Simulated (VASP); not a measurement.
# Bi2Te3 in VASP: single point with PBE+D3(BJ)

Aim: the single point of Bi2Te3 with PBE+D3(BJ).

Everything below comes from runs of VASP 6.6.1. Logs are shortened: lines on timing, memory, paths and dates and some standing lists are left out, and cuts for length are marked.

## (1) The cell of the first run

The cell holds a slab with vacuum, 10 atoms: a = 4.353 Å, b = 4.353 Å, c = 59.200 Å, α = 90.00°, β = 90.00°, γ = 120.00°.

## (2) Single point, PBE+D3(BJ)

INCAR reads:

```
SYSTEM = Bi2Te3
PREC     = Accurate       ! precision mode
ENCUT    = 520            ! plane-wave cutoff, eV
EDIFF    = 1E-7           ! SCF threshold, eV
ISMEAR   = -1             ! smearing method
SIGMA    = 0.05           ! smearing width, eV
LREAL    = .False.        ! projectors in reciprocal space
LASPH    = .True.         ! aspherical terms in the spheres
NELM     = 60             ! most SCF steps
ALGO     = Normal         ! electronic algorithm
ISIF     = 2              ! what is computed and relaxed
LWAVE    = .False.        ! write WAVECAR
LCHARG   = .False.        ! write CHGCAR
LDIPOL   = .True.       
IDIPOL   = 3            
DIPOL    = 0.5 0.5 0.302
GGA      = PE             ! functional
IVDW     = 12             ! dispersion correction
NBANDS   = 59             ! bands
KPAR     = 4
```

KPOINTS reads:

```
regular mesh
0
Gamma
  12 12 1
  0 0 0
```

POSCAR reads:

```
Bi2Te3
1.0
    4.3527765807      0.0000000000      0.0000000000
   -2.1763882904      3.7696150959      0.0000000000
    0.0000000000      0.0000000000     59.2000000052
Te Bi
6 4
Direct
    0.3333333333      0.6666666667      0.1485890283
    0.0000000000      0.0000000000      0.2125329832
    0.6666666667      0.3333333333      0.2764572875
    0.3333333333      0.6666666667      0.3265832530
    0.0000000000      0.0000000000      0.3905075573
    0.6666666667      0.3333333333      0.4544515122
    0.6666666667      0.3333333333      0.1779631347
    0.3333333333      0.6666666667      0.2469635155
    0.6666666667      0.3333333333      0.3560770250
    0.3333333333      0.6666666667      0.4250774058
```

Potentials or basis: VASP PAW PBE potentials, release 64 (Te, Bi_d).

On the command line:

```sh
$ cat potpaw_PBE.64/Te/POTCAR potpaw_PBE.64/Bi_d/POTCAR > POTCAR
$ mpirun -np 4 vasp_std > vasp.out
```

OUTCAR:

```text
SYSTEM = Bi2Te3
   PREC = Accurate
   ENCUT = 520
   EDIFF = 1E-7
   ISMEAR = -1
   LREAL = .False.
   LASPH = .True.
   NELM = 60
   ISIF = 2
   GGA = PE
   IVDW = 12
 IVDW          = 12

 ion  position               nearest neighbor table
   1  0.333  0.667  0.149-   7 3.06   7 3.06   7 3.06
   2  0.000  0.000  0.213-   8 3.24   8 3.24   8 3.24   7 3.24   7 3.24   7 3.24
   3  0.667  0.333  0.276-   8 3.06   8 3.06   8 3.06
   4  0.333  0.667  0.327-   9 3.06   9 3.06   9 3.06
   5  0.000  0.000  0.391-   9 3.24   9 3.24   9 3.24  10 3.24  10 3.24  10 3.24
   6  0.667  0.333  0.454-  10 3.06  10 3.06  10 3.06
   7  0.667  0.333  0.178-   1 3.06   1 3.06   1 3.06   2 3.24   2 3.24   2 3.24
   8  0.333  0.667  0.247-   3 3.06   3 3.06   3 3.06   2 3.24   2 3.24   2 3.24
   9  0.667  0.333  0.356-   4 3.06   4 3.06   4 3.06   5 3.24   5 3.24   5 3.24
  10  0.333  0.667  0.425-   6 3.06   6 3.06   6 3.06   5 3.24   5 3.24   5 3.24

  LATTYP: Found a hexagonal cell.
 ALAT       =     4.3527765807
 C/A-ratio  =    13.6005142712

  Lattice vectors:

 A1 = (   4.3527765807,   0.0000000000,   0.0000000000)
 A2 = (  -2.1763882904,   3.7696150959,   0.0000000000)
 A3 = (   0.0000000000,   0.0000000000,  59.2000000052)

Analysis of symmetry for initial positions (statically):
=====================================================================
 Subroutine PRICEL returns:
 Original cell was already a primitive cell.

 Routine SETGRP: Setting up the symmetry group for a
 hexagonal supercell.

 Subroutine GETGRP returns: Found 12 space group operations
 (whereof  6 operations were pure point group operations)
 out of a pool of 24 trial point group operations.

The static configuration has the point symmetry C_3v.
 The point group associated with its full space group is D_3d.

Analysis of symmetry for dynamics (positions and initial velocities):
=====================================================================
 Subroutine PRICEL returns:
 Original cell was already a primitive cell.

 Routine SETGRP: Setting up the symmetry group for a
 hexagonal supercell.

 Subroutine GETGRP returns: Found 12 space group operations
 (whereof  6 operations were pure point group operations)
 out of a pool of 24 trial point group operations.

The dynamic configuration has the point symmetry C_3v.
 The point group associated with its full space group is D_3d.

 Subroutine INISYM returns: Found 12 space group operations
 (whereof  6 operations are pure point group operations),
 and found     1 'primitive' translations

----------------------------------------------------------------------------------------

                                     Primitive cell

  volume of cell :     971.3709

  direct lattice vectors                    reciprocal lattice vectors
     4.352776581  0.000000000  0.000000000     0.229738417  0.132639537  0.000000000
    -2.176388290  3.769615096  0.000000000     0.000000000  0.265279073  0.000000000
     0.000000000  0.000000000 59.200000005     0.000000000  0.000000000  0.016891892

  length of vectors
     4.352776581  4.352776581 59.200000005     0.265279073  0.265279073  0.016891892

  position of ions in fractional coordinates (direct lattice)
     0.333333333  0.666666667  0.148589028
     0.000000000  0.000000000  0.212532983
     0.666666667  0.333333333  0.276457288
     0.333333333  0.666666667  0.326583253
     0.000000000  0.000000000  0.390507557
     0.666666667  0.333333333  0.454451512
     0.666666667  0.333333333  0.177963135
     0.333333333  0.666666667  0.246963515
     0.666666667  0.333333333  0.356077025
     0.333333333  0.666666667  0.425077406

  ion indices of the primitive-cell ions
   primitive index   ion index
                 1           1
                 2           2
                 3           3
                 4           4
                 5           5
                 6           6
                 7           7
                 8           8
                 9           9
                10          10

----------------------------------------------------------------------------------------

 KPOINTS: regular mesh

Automatic generation of k-mesh.
 Grid dimensions read from file:
 generate k-points for:   12   12    1

 Generating k-lattice:

  Cartesian coordinates                     Fractional coordinates (reciprocal lattice)
     0.019144868  0.011053295  0.000000000     0.083333333  0.000000000  0.000000000
     0.000000000  0.022106589  0.000000000     0.000000000  0.083333333  0.000000000
     0.000000000  0.000000000  0.016891892     0.000000000  0.000000000  1.000000000

  Length of vectors
     0.022106589  0.022106589  0.016891892

  Shift w.r.t. Gamma in fractional coordinates (k-lattice)
     0.000000000  0.000000000  0.000000000

 Subroutine IBZKPT returns following result:
 ===========================================

 Found     19 irreducible k-points:

 Following reciprocal coordinates:
            Coordinates               Weight
  0.000000  0.000000  0.000000      1.000000
  0.083333  0.000000  0.000000      6.000000
  0.166667  0.000000  0.000000      6.000000
  0.250000  0.000000  0.000000      6.000000
  0.333333  0.000000  0.000000      6.000000
  0.416667  0.000000  0.000000      6.000000
[... 11 lines left out ...]
  0.333333  0.250000  0.000000     12.000000
  0.333333  0.333333  0.000000      2.000000
   k-points           NKPTS =     19   k-points in BZ     NKDIM =     19   number of bands    NBANDS=     59
   number of dos      NEDOS =    301   number of ions     NIONS =     10
   total plane-waves  NPLWV = 458752
   dimension x,y,z NGX =    32 NGY =   32 NGZ =  448
   dimension x,y,z NGXF=    64 NGYF=   64 NGZF=  896
   ions per type =               6   4
   NGX,Y,Z   is equivalent  to a cutoff of  12.22, 12.22, 12.58 a.u.
   NGXF,Y,Z  is equivalent  to a cutoff of  24.44, 24.44, 25.16 a.u.
 SYSTEM =  Bi2Te3
   PREC   = accura    normal or accurate (medium, high low for compatibility)
   ISTART =      0    job   : 0-new  1-cont  2-samecut
   ICHARG =      2    charge: 1-file 2-atom 10-const
   ISPIN  =      1    spin polarized calculation?
   LNONCOLLINEAR =      F non collinear calculations
   LSORBIT =      F    spin-orbit coupling
   LASPH  =      T    aspherical Exc in radial PAW
   ENCUT  =  520.0 eV  38.22 Ry    6.18 a.u.   8.09  8.09110.07*2*pi/ulx,y,z
   NELM   =     60;   NELMIN=  2; NELMDL= -5     # of ELM steps
   EDIFF  = 0.1E-06   stopping-criterion for ELM
   LREAL  =      F    real-space projection
   EDIFFG = 0.1E-05   stopping-criterion for IOM
   NSW    =      0    number of steps for IOM
   IBRION =     -1    ionic relax: 0-MD 1-quasi-New 2-CG
   NFREE  =      0    steps in history (QN), initial steepest desc. (CG)
   ISIF   =      2    stress and relaxation
   ISYM   =      2    0-nonsym 1-usesym 2-fastsym
   POTIM  = 0.5000    time-step for ionic-motion
   TEBEG  =    0.0;   TEEND  =   0.0 temperature during run
   PSTRESS=    0.0 pullay stress
   NELECT =      96.0000    total number of electrons
   NUPDOWN=      -1.0000    fix difference up-down
   EMIN   =  10.00;   EMAX   =-10.00  energy-range for DOS
   EFERMI =   0.00;   METHOD = LEGACY
   ISMEAR =    -1;   SIGMA  =   0.05  broadening in eV -4-tet -1-fermi 0-gaus
   EFERMI_NEDOS =   21; number of points for ismear=-14 and -15
   IALGO  =     38    algorithm
   IMIX   =      4    mixing-type and parameters
     AMIX     =   0.40;   BMIX     =  1.00
     AMIX_MAG =   1.60;   BMIX_MAG =  1.00
  volume/ion in A,a.u.               =      97.14       655.51
  Fermi-wavevector in a.u.,A,eV,Ry     =   0.756897  1.430328  7.794687  0.572893
  Thomas-Fermi vector in A             =   1.855121
   LORBIT       =      0    0 simple, 1 ext, 2 COOP (PROOUT), +10 PAW based schemes
   GGA     = PE    functional components
   LHFCALC =     F    Hartree Fock is set to
   AEXX    =    0.0000 exact exchange contribution
   IVDW    =    12    specifies the selected vdW correction
   LEPSILON=     F    determine dielectric tensor
   LRPA    =     F    only Hartree local field effects (RPA)
 non-spin polarized calculation
  energy-cutoff  :      520.00
  volume of cell :      971.37
 maximum number of plane-waves:     26234
   NGX = 17   NGY = 17   NGZ =221

 dipolmoment           0.000000      0.000000     -0.000000 electrons x Angstroem

 number of electron      95.9999996 magnetization

 dipolmoment           0.000000      0.000000      0.000003 electrons x Angstroem

 Free energy of the ion-electron system (eV)
  ---------------------------------------------------
  ext. energy  EPLUGINS =         0.00000000
  ---------------------------------------------------
  free energy    TOTEN  =       -36.63162510 eV

  energy without entropy =      -36.63160795  energy(sigma->0) =      -36.63161652

 E-fermi :  -0.8644     XC(G=0):  -3.4791

 val. band max:       -1.2579465823   @ k =   0.0000   0.0000   0.0000
 cond. band min:      -0.5254024258   @ k =   0.0000   0.0000   0.0000
 fundamental gap:      0.7325441565
 Fermi energy:        -0.8644018739

 k-point     1 :       0.0000    0.0000    0.0000
  band No.  band energies     occupation
      1     -24.2055      2.00000
      2     -24.2055      2.00000
      3     -24.2054      2.00000
      4     -24.2054      2.00000
      5     -24.1941      2.00000
      6     -24.1941      2.00000
[... 51 lines left out ...]
     58       0.9944      0.00000
     59       0.9951      0.00000

 k-point     2 :       0.0833    0.0000    0.0000
  band No.  band energies     occupation
      1     -24.2059      2.00000
      2     -24.2059      2.00000
      3     -24.2046      2.00000
      4     -24.2046      2.00000
      5     -24.1936      2.00000
      6     -24.1935      2.00000
[... 1050 lines left out ...]
      3     -24.2037      2.00000
      4     -24.2037      2.00000
      5     -24.1913      2.00000
      6     -24.1913      2.00000
[... 51 lines left out ...]
     58       2.8242      0.00000
     59       3.0870      0.00000

------------------------ aborting loop because EDIFF is reached ----------------------------------------

 vacuum level on the upper side and lower side of the slab       (xc-potential included)        -0.055        -0.055

 Edisp (eV)   -3.96644

 E8    (eV) :    -1.9164

  FORCE on cell =-STRESS in cart. coord.  units (eV):
  Direction    XX          YY          ZZ          XY          YZ          ZX
  --------------------------------------------------------------------------------------
  -------------------------------------------------------------------------------------
  Total      -0.03339    -0.03339     0.01304     0.00000     0.00000     0.00000
  in kB      -0.05508    -0.05508     0.02150     0.00000     0.00000     0.00000
  external pressure =       -0.03 kB  Pullay stress =        0.00 kB

 VOLUME and BASIS-vectors are now :
 -----------------------------------------------------------------------------
  energy-cutoff  :      520.00
  volume of cell :      971.37
      direct lattice vectors                 reciprocal lattice vectors
     4.352776581  0.000000000  0.000000000     0.229738417  0.132639537  0.000000000
    -2.176388290  3.769615096  0.000000000     0.000000000  0.265279073  0.000000000
     0.000000000  0.000000000 59.200000005     0.000000000  0.000000000  0.016891892

 POSITION                                       TOTAL-FORCE (eV/Angst)
 -----------------------------------------------------------------------------------
     -0.00000      2.51308      8.79647        -0.000000      0.000000     -0.010283
      0.00000      0.00000     12.58195         0.000000     -0.000000     -0.000327
      2.17639      1.25654     16.36627        -0.000000     -0.000000      0.012350
     -0.00000      2.51308     19.33373         0.000000     -0.000000     -0.012350
      0.00000      0.00000     23.11805        -0.000000     -0.000000      0.000327
      2.17639      1.25654     26.90353         0.000000     -0.000000      0.010283
      2.17639      1.25654     10.53542        -0.000000      0.000000      0.008843
     -0.00000      2.51308     14.62024         0.000000     -0.000000     -0.009944
      2.17639      1.25654     21.07976        -0.000000     -0.000000      0.009944
     -0.00000      2.51308     25.16458         0.000000     -0.000000     -0.008843
 -----------------------------------------------------------------------------------
    total drift:                               -0.000000      0.000000      0.000137

  FREE ENERGIE OF THE ION-ELECTRON SYSTEM (eV)
  ---------------------------------------------------
  free  energy   TOTEN  =       -40.5980634033 eV

  energy  without entropy=      -40.5980462566  energy(sigma->0) =      -40.59805483

 vacuum level on the upper side and lower side of the slab         3.780         3.779
```

Wall time 9.3 min (4 MPI ranks of Intel Xeon Platinum 8488C (Sapphire Rapids), shared host); peak memory 1.4 GiB.

Results:

| Property | Result |
| --- | --- |
| Free energy | -40.5981 eV |
| Largest force | 0.012 eV/Å |
| Band gap on the k mesh | 0.73 eV |
| Dispersion energy per atom | -0.397 eV |

Forces in eV/Å, atoms in the order of the input:
```
Te   0.000  0.000 -0.010
Te   0.000  0.000  0.000
Te   0.000  0.000  0.012
Te   0.000  0.000 -0.012
Te   0.000  0.000  0.000
Te   0.000  0.000  0.010
Bi   0.000  0.000  0.009
Bi   0.000  0.000 -0.010
Bi   0.000  0.000  0.010
Bi   0.000  0.000 -0.009
```

Levels at points of the mesh, in eV from the valence-band top:
```tsv
k point	band 44	band 45	band 46	band 47	band 48	band 49	band 50	band 51	band 52	band 53
(0.00, 0.00, 0.00)	-0.64	-0.64	-0.56	-0.56	0.00	0.73	0.94	1.28	1.28	1.31
(0.50, 0.00, 0.00)	-1.37	-0.95	-0.89	-0.82	-0.76	1.13	1.23	1.76	1.80	2.09
```

Caveat: spin-orbit coupling is left out, which moves the levels of the heavy elements.
